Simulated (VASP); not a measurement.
VASP runs on Mo (bcc) share one base input (PBE GGA, plane waves, VASP's PBE PAW potentials (set 64)) and change the settings named in each case.

INCAR:
```
! general
SYSTEM   =  Mo
PREC     =  Accurate
ENCUT    =  400
LREAL    =  F
LASPH    =  T

! electronic loop
EDIFF    =  1E-6
NELM     =  100
ALGO     =  Normal
LMAXMIX  =  4

! smearing
ISMEAR   =  1
SIGMA    =  0.1

! functional
GGA      =  PE

! ions
ISIF     =  2

! output
LWAVE    =  F
LCHARG   =  F
```

POSCAR:
```
Mo
1
   -1.5750000000     1.5750000000     1.5750000000
    1.5750000000    -1.5750000000     1.5750000000
    1.5750000000     1.5750000000    -1.5750000000
Mo
1
Direct
  0.0000000000   0.0000000000   0.0000000000
```

File KPOINTS:
```
Automatic mesh
0
G
 15 15 15
0 0 0
```

POTCAR, in this order: Mo_sv (PBE.64 set). Program: vasp_std.

```csv
change,E(σ→0) (eV/atom),pressure (GPa),−TS (eV),irreducible k-points
base run,-10.9283,2.61,-0.0005,120
KPOINTS 10×10×10 Monkhorst-Pack mesh,-10.9463,1.64,0.0001,44
KPOINTS 11×11×11 Monkhorst-Pack mesh,-10.9056,2.45,-0.0015,56
KPOINTS 12×12×12 Monkhorst-Pack mesh,-10.9171,2.89,-0.0004,68
KPOINTS 17×17×17 Monkhorst-Pack mesh,-10.9339,2.42,0.0002,165
```

Energy and pressure scatter with the mesh instead of moving steadily one way. The differences between rows are k-point sampling error of a metal, not physical effects.

The base run's pressure lies -0.97 GPa from that at 725 eV (Pulay error).

Left out are runs that ran out of time, are held back, or changed the cell or the kind of run, fixed moments of cells without a moment, rows past the twelfth, gaps on odd meshes, pressures of charged cells and columns that move by less than the noise.

The compound is Mo in the bcc structure. The cell was not relaxed at this level.
